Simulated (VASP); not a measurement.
Li2S (antifluorite) is relaxed at rising pressure, each step from the one before. Symmetry mostly holds the structure type, and other phases were not tried. The mesh follows the cell, and a change of mesh leaves a small step in the series.

Consider the following.

Space group Fm-3m (No. 225); a = b = c = 5.568 Å, α = β = γ = 90.00°

```json
[
 {"atom": "Li", "site": "8c", "symmetry": "-43m", "x": "0.2500", "y": "0.2500", "z": "0.2500"},
 {"atom": "S", "site": "4a", "symmetry": "m-3m", "x": "0.0000", "y": "0.0000", "z": "0.0000"}
]
```
(The calculation used a cell of 3 atoms; values per cell refer to that cell.)

Level of theory: LDA (Ceperley-Alder, Perdew-Zunger), VASP's LDA PAW potentials (set 64) (plane waves; VASP). Settings: 620 eV cut-off, 7×7×7 Γ-centred mesh, Gaussian smearing of 0.050 eV, potentials Li_sv S.

| P (GPa) | V (Å³/atom) | H − H(0) (eV/atom) | space group | k-mesh |
|---|---|---|---|---|
| 0 | 14.38 | 0.000 | Fm-3m | 7×7×7 |
| 5 | 13.11 | 0.428 | Fm-3m | 7×7×7 |
| 10 | 12.24 | 0.824 | Fm-3m | 7×7×7 |
| 20 | 11.05 | 1.551 | Fm-3m | 8×8×8 |
| 30 | 10.25 | 2.216 | Fm-3m | 8×8×8 |
| 45 | 9.38 | 3.135 | Fm-3m | 8×8×8 |

Pressures at which the relaxation failed are left out.

The compound is Li2S in the antifluorite structure.
